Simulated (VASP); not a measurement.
Here is the system:

```yaml
crystal:
  lattice:
    - [0.00000, 2.31500, 2.31500]
    - [2.31500, 0.00000, 2.31500]
    - [2.31500, 2.31500, 0.00000]
  atoms:
    - { symbol: Na, position: [0.00000, 0.00000, 0.00000] }
    - { symbol: F, position: [0.50000, 0.50000, 0.50000] }
```

Method: G0W0 on PBE orbitals, VASP's PBE PAW potentials (set 64) (plane waves; VASP 6.6.1). Run with PREC = Normal, 500 eV cut-off, 4×4×4 Γ-centred mesh, Gaussian smearing of 0.010 eV, potentials Na_sv_GW F_GW_new. The GW step uses 64 frequency points, a 150 eV cut-off for the response function and quasiparticle corrections for 16 bands.

The mesh is coarse and the basis finite, so the quasiparticle values are not converged.

Problem. The job: NaF (rock salt), 2 atoms, G0W0@PBE, GW step (64 bands), 500 eV, 4×4×4 Γ-centred mesh. Roughly how much core time does it take on a busy server core?

Solution. About 40 core-seconds (one run on a shared machine, a rough figure). It had 8 irreducible k-points, 64 bands, up to 648 plane waves and 0 electronic steps.

The compound is NaF in the rock salt structure. The cell was not relaxed at this level. The k-mesh is coarse (spacing up to 0.59 per Å, 2π included), so the numbers may not be converged in it.
